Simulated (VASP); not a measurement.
SnPbS2 (space group R-3m): computed properties

Method: PBEsol GGA, VASP's PBE PAW potentials (set 64) (plane waves; VASP 6.6.1).

```
Property                                                                                            Value
---------------------------------------------  ----------------------------------------------------------
space group                                                                                    R-3m (166)
cell                                           a = b = 4.111 Å, c = 20.153 Å, α = β = 90.00°, γ = 120.00°
volume per atom                                                                            24.58 Å^3/atom
band gap (over mesh and band path)                                                                0.07 eV
smallest direct gap (over mesh and band path)                                                     0.07 eV
band-edge character                                                    direct, L-Γ at 0.91 to L-Γ at 0.91
density                                                                                        6.59 g/cm³
```

```
CELL_PARAMETERS angstrom
      2.05569     1.18685     6.71759
     -2.05569     1.18685     6.71759
      0.00000    -2.37371     6.71759
ATOMIC_POSITIONS crystal
  Sn 0.50000 0.50000 0.50000
  Pb 0.00000 0.00000 0.00000
  S  0.24719 0.24719 0.24719
  S  0.75281 0.75281 0.75281
```

Unless said otherwise, spin-orbit coupling is left out, though it shifts the bands of the heavy elements here, possibly by more than the small gap. The gap is the smallest at the k-points sampled. Between them the bands may come closer or touch, so it doesn't show that the crystal is a semiconductor.

The structure comes from a computed database's SnPbS2 entry (R-3m); how it stands against other phases isn't given here. It was relaxed first, which changed the volume by -6 %. Symmetry was kept, so distortions that lower it aren't found.
